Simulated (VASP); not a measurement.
A periodic (001) film of C (diamond) under biaxial in-plane strain, normal axis and ions relaxed with LDA. Gaps from mBJ in VASP (PAW), over mesh and path in the film cell's folded zone.

```
strain (%)  gap (eV)
----------  --------
-1             4.862
+0             4.965
+1             4.593
```

Problem. Take the slope on the side of compression and predict the gap at -2 %.

Solution. The slope is 0.103 eV per cent, which gives 4.965 + (0.103)(-2) = 4.76 eV. The run gave 4.71 eV, slightly below the line.

Runs of the series that failed, ran out of time, didn't relax or are held back are left out.

The compound is C in the diamond structure.
